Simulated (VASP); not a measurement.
Calculation: rev-vdW-DF2, VASP's PBE PAW potentials (set 64) (plane waves; VASP 6.6.1).

VASP ran on this input.

### KPOINTS
```
Automatic
0
Gamma
  8 8 5
```

INCAR:
```
AGGAC=0.0
ALGO=Normal
EDIFF=1E-6
EDIFFG=-0.02
ENCUT=520
GGA=MK
IBRION=2
ISIF=3
ISMEAR=1
ISPIN=2
LASPH=T
LCHARG=F
LMAXMIX=4
LORBIT=10
LREAL=F
LUSE_VDW=T
LWAVE=F
MAGMOM=3.6 3.6 0.0 0.0
NELM=100
NSW=60
PARAM1=0.1234568
PARAM2=0.7114
PREC=Accurate
SIGMA=0.1
SYSTEM=MnSb
ZAB_VDW=-1.8867
```

POSCAR:
```
MnSb
1
    1.9907004553    -3.4479944047     0.0000000000
    1.9907004553     3.4479944047     0.0000000000
    0.0000000000     0.0000000000     5.5310968183
Mn Sb
2 2
Direct
  0.0000000000   0.0000000000   0.5000000000
  0.0000000000   0.0000000000   0.0000000000
  0.3333330000   0.6666670000   0.2500000000
  0.6666670000   0.3333330000   0.7500000000
```

POTCAR, in this order: Mn_pv Sb (PBE.64 set). Program: vasp_std.

The run wrote:

File OSZICAR:
```
       N       E                     dE             d eps       ncg     rms          rms(c)
DAV:   1     0.330083863283E+03    0.33008E+03   -0.19043E+04  3464   0.141E+03
DAV:   2    -0.143815076665E+01   -0.33152E+03   -0.32000E+03  3248   0.390E+02
DAV:   3    -0.184161862813E+02   -0.16978E+02   -0.16451E+02  3672   0.971E+01
DAV:   4    -0.187727539729E+02   -0.35657E+00   -0.35511E+00  3408   0.138E+01
DAV:   5    -0.187800960116E+02   -0.73420E-02   -0.73412E-02  3578   0.228E+00    0.157E+01
DAV:   6    -0.197838659947E+02   -0.10038E+01   -0.25385E+01  3382   0.522E+01    0.173E+01
DAV:   7    -0.171841350720E+02    0.25997E+01   -0.11027E+01  3280   0.368E+01    0.533E+00
DAV:   8    -0.172035903510E+02   -0.19455E-01   -0.56596E-01  3266   0.431E+00    0.225E+00
DAV:   9    -0.171857767035E+02    0.17814E-01   -0.10411E-01  3336   0.284E+00    0.804E-01
DAV:  10    -0.171867477657E+02   -0.97106E-03   -0.74423E-03  3398   0.709E-01    0.428E-01
DAV:  11    -0.171869810309E+02   -0.23327E-03   -0.66552E-04  3416   0.187E-01    0.193E-01
DAV:  12    -0.171869993162E+02   -0.18285E-04   -0.18826E-04  3634   0.121E-01    0.920E-02
DAV:  13    -0.171869945856E+02    0.47307E-05   -0.57979E-05  3426   0.566E-02    0.402E-02
DAV:  14    -0.171870019614E+02   -0.73758E-05   -0.94012E-06  3324   0.237E-02    0.108E-02
DAV:  15    -0.171870007044E+02    0.12570E-05   -0.10378E-06  1830   0.859E-03    0.389E-03
DAV:  16    -0.171870007551E+02   -0.50734E-07   -0.15119E-07  1678   0.315E-03
   1 F= -.17187001E+02 E0= -.17187593E+02  d E =-.171870E+02  mag=     5.5912
       N       E                     dE             d eps       ncg     rms          rms(c)
DAV:   1    -0.176496340477E+02   -0.46263E+00   -0.50093E+00  3228   0.263E+01    0.668E+00
DAV:   2    -0.179309831062E+02   -0.28135E+00   -0.66880E+00  3358   0.280E+01    0.868E+00
DAV:   3    -0.171999355618E+02    0.73105E+00   -0.17648E+00  3306   0.146E+01    0.952E-01
DAV:   4    -0.171975481893E+02    0.23874E-02   -0.83425E-02  3208   0.159E+00    0.685E-01
DAV:   5    -0.171926495220E+02    0.48987E-02   -0.17113E-02  3436   0.108E+00    0.198E-01
DAV:   6    -0.171928353241E+02   -0.18580E-03   -0.55342E-04  3262   0.189E-01    0.109E-01
DAV:   7    -0.171928527025E+02   -0.17378E-04   -0.74040E-05  3426   0.607E-02    0.542E-02
DAV:   8    -0.171928528809E+02   -0.17837E-06   -0.27071E-05  3438   0.384E-02    0.193E-02
DAV:   9    -0.171928535641E+02   -0.68318E-06   -0.76703E-06  3232   0.189E-02
   2 F= -.17192854E+02 E0= -.17192700E+02  d E =-.585281E-02  mag=     5.7625
       N       E                     dE             d eps       ncg     rms          rms(c)
DAV:   1    -0.172096858735E+02   -0.16833E-01   -0.18185E-01  3248   0.494E+00    0.127E+00
DAV:   2    -0.172186093459E+02   -0.89235E-02   -0.21141E-01  3306   0.512E+00    0.165E+00
DAV:   3    -0.171934028037E+02    0.25207E-01   -0.64643E-02  3298   0.293E+00    0.184E-01
DAV:   4    -0.171932900008E+02    0.11280E-03   -0.27817E-03  3198   0.246E-01    0.129E-01
DAV:   5    -0.171930965939E+02    0.19341E-03   -0.66671E-04  3428   0.234E-01    0.366E-02
DAV:   6    -0.171931034788E+02   -0.68849E-05   -0.18153E-05  3214   0.361E-02    0.219E-02
DAV:   7    -0.171931036586E+02   -0.17977E-06   -0.35747E-06  3190   0.148E-02
   3 F= -.17193104E+02 E0= -.17193101E+02  d E =-.610290E-02  mag=     5.7237
       N       E                     dE             d eps       ncg     rms          rms(c)
DAV:   1    -0.171933902695E+02   -0.28679E-03   -0.30685E-03  3250   0.644E-01    0.167E-01
DAV:   2    -0.171935322521E+02   -0.14198E-03   -0.36922E-03  3316   0.676E-01    0.216E-01
DAV:   3    -0.171931061710E+02    0.42608E-03   -0.10990E-03  3306   0.380E-01    0.227E-02
DAV:   4    -0.171931068227E+02   -0.65167E-06   -0.46676E-05  3202   0.328E-02    0.169E-02
DAV:   5    -0.171931047283E+02    0.20944E-05   -0.11117E-05  3436   0.301E-02    0.447E-03
DAV:   6    -0.171931042915E+02    0.43682E-06   -0.26853E-07  1592   0.423E-03
   4 F= -.17193104E+02 E0= -.17193084E+02  d E =-.610354E-02  mag=     5.7279
       N       E                     dE             d eps       ncg     rms          rms(c)
DAV:   1    -0.171966308036E+02   -0.35261E-02   -0.87636E-02  3220   0.222E+00    0.413E-01
DAV:   2    -0.171943377249E+02    0.22931E-02   -0.39068E-03  3398   0.645E-01    0.210E-01
DAV:   3    -0.171939893293E+02    0.34840E-03   -0.19322E-03  3520   0.406E-01    0.192E-01
DAV:   4    -0.171937384518E+02    0.25088E-03   -0.79070E-04  3262   0.315E-01    0.486E-02
DAV:   5    -0.171937373034E+02    0.11484E-05   -0.38257E-05  3182   0.487E-02    0.247E-02
DAV:   6    -0.171937351002E+02    0.22032E-05   -0.61784E-06  2994   0.235E-02    0.953E-03
DAV:   7    -0.171937364172E+02   -0.13170E-05   -0.10033E-06  1764   0.998E-03    0.400E-03
DAV:   8    -0.171937366807E+02   -0.26350E-06   -0.22944E-07  1566   0.479E-03
   5 F= -.17193737E+02 E0= -.17193776E+02  d E =-.632389E-03  mag=     5.7220
       N       E                     dE             d eps       ncg     rms          rms(c)
DAV:   1    -0.172080067555E+02   -0.14270E-01   -0.42766E-01  3216   0.490E+00    0.905E-01
DAV:   2    -0.171970051468E+02    0.11002E-01   -0.18841E-02  3396   0.141E+00    0.464E-01
DAV:   3    -0.171952686807E+02    0.17365E-02   -0.10284E-02  3520   0.901E-01    0.426E-01
DAV:   4    -0.171940051617E+02    0.12635E-02   -0.39451E-03  3276   0.702E-01    0.107E-01
DAV:   5    -0.171940089511E+02   -0.37893E-05   -0.19273E-04  3184   0.111E-01    0.527E-02
DAV:   6    -0.171939991384E+02    0.98127E-05   -0.30105E-05  3396   0.523E-02    0.210E-02
DAV:   7    -0.171940016097E+02   -0.24714E-05   -0.48481E-06  3068   0.203E-02    0.841E-03
DAV:   8    -0.171940024464E+02   -0.83666E-06   -0.54775E-07  1586   0.683E-03
   6 F= -.17194002E+02 E0= -.17194172E+02  d E =-.898155E-03  mag=     5.7125
```

OUTCAR:
```
------------------------ aborting loop because EDIFF is reached ----------------------------------------
  FORCE on cell =-STRESS in cart. coord.  units (eV):
  Direction    XX          YY          ZZ          XY          YZ          ZX
  --------------------------------------------------------------------------------------
  Total       -0.0341636     -0.0341636      0.0638693      0.0000000      0.0000000     -0.0000000
  in kB       -0.7087410     -0.7087411      1.3250004      0.0000000      0.0000000     -0.0000000
  external PRESSURE =      -0.0308273 kB  Pullay stress =       0.0000000 kB
  volume of cell :       77.23
      direct lattice vectors                 reciprocal lattice vectors
     2.013166085 -3.486906019 -0.000000000     0.248365003 -0.143393598 -0.000000000
     2.013166085  3.486906019 -0.000000000     0.248365003  0.143393598 -0.000000000
     0.000000000 -0.000000000  5.500941424     0.000000000  0.000000000  0.181787066
 POSITION                                       TOTAL-FORCE (eV/Angst)
 -----------------------------------------------------------------------------------
      2.01317     -3.48691      2.75047        -0.000000     -0.000000      0.000000
      2.01317     -3.48691      5.50094        -0.000000     -0.000000      0.000000
      2.01317      1.16230      1.37524        -0.000000      0.000000      0.000000
      2.01317     -1.16230      4.12571         0.000000     -0.000000     -0.000000
 -----------------------------------------------------------------------------------
    total drift:                                0.000000     -0.000000     -0.000000
  FREE ENERGIE OF THE ION-ELECTRON SYSTEM (eV)
  ---------------------------------------------------
  free  energy   TOTEN  =       -17.1940024464 eV

  energy  without entropy=      -17.1945119948  energy(sigma->0) =      -17.19417230

 total charge

# of ion       s       p       d       tot
------------------------------------------
    1        0.294   6.250   5.144  11.688
    2        0.294   6.250   5.144  11.688
    3        1.130   1.308   0.058   2.496
    4        1.130   1.308   0.058   2.496
--------------------------------------------------
tot          2.848  15.117  10.403  28.368

 magnetization (x)

# of ion       s       p       d       tot
------------------------------------------
    1        0.027   0.024   2.840   2.891
    2        0.027   0.024   2.840   2.891
    3       -0.004  -0.115   0.006  -0.113
    4       -0.004  -0.115   0.006  -0.113
--------------------------------------------------
tot          0.046  -0.181   5.692   5.558

 reached required accuracy - stopping structural energy minimisation
```
(Selected blocks of OUTCAR.)

CONTCAR:
```
MnSb
   1.00000000000000
     2.0131660847106319   -3.4869060187584626   -0.0000000000000000
     2.0131660847106319    3.4869060187584626   -0.0000000000000000
     0.0000000000000000   -0.0000000000000000    5.5009414236943748
  Mn              Sb
     2     2
Direct
     1.0000000000000000    0.0000000000000000    0.5000000000000000
     1.0000000000000000    0.0000000000000000    1.0000000000000000
     0.3333330000000032    0.6666669999999968    0.2500000000000000
     0.6666669999999968    0.3333330000000032    0.7500000000000000
```

The moments were started parallel, and other spin orders were not tried in this run.

The compound is MnSb in the NiAs type structure. This run relaxes it. Symmetry was kept, so distortions that lower it aren't found.
